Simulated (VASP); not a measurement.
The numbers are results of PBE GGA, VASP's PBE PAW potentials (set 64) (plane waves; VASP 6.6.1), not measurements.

Input for VASP

**POSCAR**
```
Rb
1
   -2.8362085323     2.8362085323     2.8362085323
    2.8362085323    -2.8362085323     2.8362085323
    2.8362085323     2.8362085323    -2.8362085323
Rb
1
Direct
  0.0000000000   0.0000000000   0.0000000000
```

File KPOINTS:
```
kpoints
0
G
  8 8 8
0 0 0
```

### INCAR
```
SYSTEM = Rb
PREC = Accurate; ENCUT = 480; LREAL = F
LASPH = T
EDIFF = 1E-7; NELM = 100; ALGO = Normal
LMAXMIX = 4
ISMEAR = 1; SIGMA = 0.1
GGA = PE
IBRION = 2; NSW = 40; ISIF = 3
EDIFFG = -0.01; PSTRESS = 150
LWAVE = F; LCHARG = F
```

POTCAR, in this order: Rb_sv (PBE.64 set). Program: vasp_std.

Output

**OUTCAR**
```
 ion  position               nearest neighbor table
   1  0.000  0.000  0.000-
  LATTYP: Found a body centered cubic cell.
 ALAT       =     5.6724170646
 Subroutine PRICEL returns:
 Original cell was already a primitive cell.
 Subroutine GETGRP returns: Found 48 space group operations
The static configuration has the point symmetry O_h .
The dynamic configuration has the point symmetry O_h .
 Subroutine INISYM returns: Found 48 space group operations
 Subroutine IBZKPT returns following result:
 Found     29 irreducible k-points:

 Following reciprocal coordinates:
            Coordinates               Weight
  0.000000  0.000000  0.000000      1.000000
  0.125000  0.000000  0.000000     12.000000
  0.250000  0.000000  0.000000     12.000000
  0.375000  0.000000  0.000000     12.000000
  0.500000  0.000000  0.000000      6.000000
  0.125000  0.125000  0.000000     24.000000
  0.250000  0.125000 -0.000000     48.000000
  0.375000  0.125000  0.000000     48.000000
  0.250000  0.250000  0.000000     24.000000
  0.375000  0.250000  0.000000     24.000000
...
```

File OSZICAR:
```
       N       E                     dE             d eps       ncg     rms          rms(c)
DAV:   1     0.436562325742E+02    0.43656E+02   -0.32062E+03   464   0.772E+02
DAV:   2     0.151676957773E+01   -0.42139E+02   -0.41648E+02   496   0.134E+02
DAV:   3    -0.847448484269E+00   -0.23642E+01   -0.23634E+01   632   0.372E+01
DAV:   4    -0.927547149522E+00   -0.80099E-01   -0.80099E-01   744   0.546E+00
DAV:   5    -0.927909176645E+00   -0.36203E-03   -0.36203E-03   696   0.330E-01    0.122E+00
DAV:   6    -0.928487771759E+00   -0.57860E-03   -0.17816E-03   736   0.288E-01    0.734E-01
DAV:   7    -0.929409721136E+00   -0.92195E-03   -0.33159E-03   632   0.394E-01    0.452E-02
DAV:   8    -0.929524184231E+00   -0.11446E-03   -0.12464E-04   656   0.108E-01    0.161E-02
DAV:   9    -0.929532565831E+00   -0.83816E-05   -0.71499E-06   760   0.237E-02    0.449E-03
DAV:  10    -0.929532188205E+00    0.37763E-06   -0.28433E-06   720   0.110E-02    0.107E-03
DAV:  11    -0.929532212358E+00   -0.24153E-07   -0.62841E-08   544   0.203E-03
   1 F= 0.76143479E+01 E0= 0.76148329E+01  d E =0.761435E+01
       N       E                     dE             d eps       ncg     rms          rms(c)
DAV:   1    -0.159796349459E+03   -0.15887E+03   -0.65831E+03   464   0.107E+03    0.772E+01
DAV:   2    -0.330772759608E+02    0.12672E+03   -0.19096E+02   568   0.109E+02    0.340E+01
DAV:   3     0.330336320290E+01    0.36381E+02   -0.13102E+02   528   0.824E+01    0.139E+01
DAV:   4     0.293750854592E+01   -0.36585E+00   -0.57380E+00   656   0.175E+01    0.526E+00
DAV:   5     0.284246066531E+01   -0.95048E-01   -0.39146E-01   640   0.466E+00    0.504E-01
DAV:   6     0.282809690672E+01   -0.14364E-01   -0.19924E-02   712   0.105E+00    0.430E-01
DAV:   7     0.281069545025E+01   -0.17401E-01   -0.10600E-02   464   0.146E+00    0.480E-01
DAV:   8     0.281201882971E+01    0.13234E-02   -0.92824E-03   488   0.552E-01    0.157E-01
DAV:   9     0.281207903364E+01    0.60204E-04   -0.20098E-04   584   0.136E-01    0.509E-02
DAV:  10     0.281207418284E+01   -0.48508E-05   -0.44450E-05   568   0.872E-02    0.112E-02
DAV:  11     0.281207446351E+01    0.28066E-06   -0.45664E-07   576   0.982E-03    0.646E-03
DAV:  12     0.281207497818E+01    0.51468E-06   -0.54158E-07   472   0.108E-02    0.926E-04
DAV:  13     0.281207501129E+01    0.33111E-07   -0.78027E-09   256   0.951E-04
   2 F= 0.45477811E+01 E0= 0.45481386E+01  d E =-.306657E+01
       N       E                     dE             d eps       ncg     rms          rms(c)
DAV:   1    -0.135689239504E+02   -0.16381E+02   -0.34543E+02   464   0.134E+02    0.171E+01
DAV:   2    -0.375532157828E+01    0.98136E+01   -0.34692E+01   696   0.445E+01    0.109E+01
DAV:   3     0.231139859991E+00    0.39865E+01   -0.34643E+01   616   0.393E+01    0.531E+00
DAV:   4     0.553848565567E+00    0.32271E+00   -0.14766E+00   536   0.101E+01    0.263E+00
DAV:   5     0.514956395257E+00   -0.38892E-01   -0.58494E-01   584   0.110E+01    0.283E+00
DAV:   6     0.422113097460E+00   -0.92843E-01   -0.17503E-01   664   0.476E+00    0.125E+00
DAV:   7     0.430152814772E+00    0.80397E-02   -0.10324E-02   616   0.836E-01    0.617E-01
DAV:   8     0.431449718190E+00    0.12969E-02   -0.14039E-02   472   0.122E+00    0.536E-02
DAV:   9     0.431422943979E+00   -0.26774E-04   -0.29780E-04   608   0.141E-01    0.522E-02
DAV:  10     0.431424395961E+00    0.14520E-05   -0.13976E-05   712   0.251E-02    0.904E-03
DAV:  11     0.431423006745E+00   -0.13892E-05   -0.76465E-07   672   0.101E-02    0.542E-03
DAV:  12     0.431422935358E+00   -0.71387E-07   -0.22735E-07   408   0.314E-03
   3 F= 0.35047196E+01 E0= 0.35045172E+01  d E =-.410963E+01
       N       E                     dE             d eps       ncg     rms          rms(c)
DAV:   1     0.472806560802E+00    0.41384E-01   -0.79464E-01   504   0.683E+00    0.883E-01
DAV:   2     0.499957791600E+00    0.27151E-01   -0.63787E-02   504   0.227E+00    0.413E-01
DAV:   3     0.506575186488E+00    0.66174E-02   -0.37700E-02   688   0.126E+00    0.951E-02
DAV:   4     0.506381104279E+00   -0.19408E-03   -0.46461E-04   472   0.232E-01    0.549E-02
DAV:   5     0.506157248984E+00   -0.22386E-03   -0.39768E-04   608   0.196E-01    0.314E-02
DAV:   6     0.506213509905E+00    0.56261E-04   -0.65921E-05   704   0.868E-02    0.212E-02
DAV:   7     0.506159596296E+00   -0.53914E-04   -0.10141E-04   656   0.103E-01    0.127E-03
DAV:   8     0.506159747463E+00    0.15117E-06   -0.29211E-07   488   0.549E-03    0.724E-04
DAV:   9     0.506159742025E+00   -0.54380E-08   -0.14694E-09   256   0.410E-04
   4 F= 0.35051785E+01 E0= 0.35053353E+01  d E =-.410917E+01
       N       E                     dE             d eps       ncg     rms          rms(c)
DAV:   1     0.448688285776E+00   -0.57471E-01   -0.28621E-01   504   0.409E+00    0.525E-01
DAV:   2     0.458158443018E+00    0.94702E-02   -0.23550E-02   504   0.137E+00    0.254E-01
DAV:   3     0.460679176501E+00    0.25207E-02   -0.14319E-02   688   0.775E-01    0.600E-02
DAV:   4     0.460631722754E+00   -0.47454E-04   -0.18743E-04   472   0.142E-01    0.329E-02
DAV:   5     0.460578333504E+00   -0.53389E-04   -0.13704E-04   616   0.118E-01    0.194E-02
DAV:   6     0.460603879346E+00    0.25546E-04   -0.18416E-05   704   0.477E-02    0.131E-02
DAV:   7     0.460574558734E+00   -0.29321E-04   -0.31881E-05   680   0.595E-02    0.460E-04
DAV:   8     0.460574484432E+00   -0.74302E-07   -0.68065E-08   336   0.279E-03
   5 F= 0.35043670E+01 E0= 0.35043325E+01  d E =-.811497E-03
```

**OUTCAR**
```
------------------------ aborting loop because EDIFF is reached ----------------------------------------
  FORCE on cell =-STRESS in cart. coord.  units (eV):
  Direction    XX          YY          ZZ          XY          YZ          ZX
  --------------------------------------------------------------------------------------
  Total        3.0434113      3.0434113      3.0434113      0.0000000     -0.0000000      0.0000000
  in kB      149.9812102    149.9812102    149.9812102      0.0000000     -0.0000000      0.0000000
  external PRESSURE =      -0.0187898 kB  Pullay stress =     150.0000000 kB
  volume of cell :       32.51
      direct lattice vectors                 reciprocal lattice vectors
    -2.010595909  2.010595909  2.010595909     0.000000000  0.248682491  0.248682491
     2.010595909 -2.010595909  2.010595909     0.248682491  0.000000000  0.248682491
     2.010595909  2.010595909 -2.010595909     0.248682491  0.248682491  0.000000000
 POSITION                                       TOTAL-FORCE (eV/Angst)
 -----------------------------------------------------------------------------------
      2.01060     -2.01060      2.01060         0.000000      0.000000      0.000000
 -----------------------------------------------------------------------------------
    total drift:                                0.000000     -0.000000      0.000000
  FREE ENERGIE OF THE ION-ELECTRON SYSTEM (eV)
  ---------------------------------------------------
  free  energy   TOTEN  =         0.4605744844 eV

  energy  without entropy=        0.4604709168  energy(sigma->0) =        0.46053996
  enthalpy is  TOTEN    =         3.5043670493 eV   P V=        3.0437925648

 reached required accuracy - stopping structural energy minimisation
```
(Selected blocks of OUTCAR.)

CONTCAR:
```
Rb
   1.00000000000000
    -2.0105959093003865    2.0105959093003865    2.0105959093003865
     2.0105959093003865   -2.0105959093003865    2.0105959093003865
     2.0105959093003865    2.0105959093003865   -2.0105959093003865
  Rb
     1
Direct
     0.0000000000000000    1.0000000000000000    0.0000000000000000
```

Energy and stress use the plane-wave basis of the starting cell.

The compound is Rb in the bcc structure. This run relaxes it under an external pressure of 15 GPa. Real Rb has already left bcc for other phases at this pressure, so the compressed bcc cell is hypothetical. Symmetry was kept, so distortions that lower it aren't found.
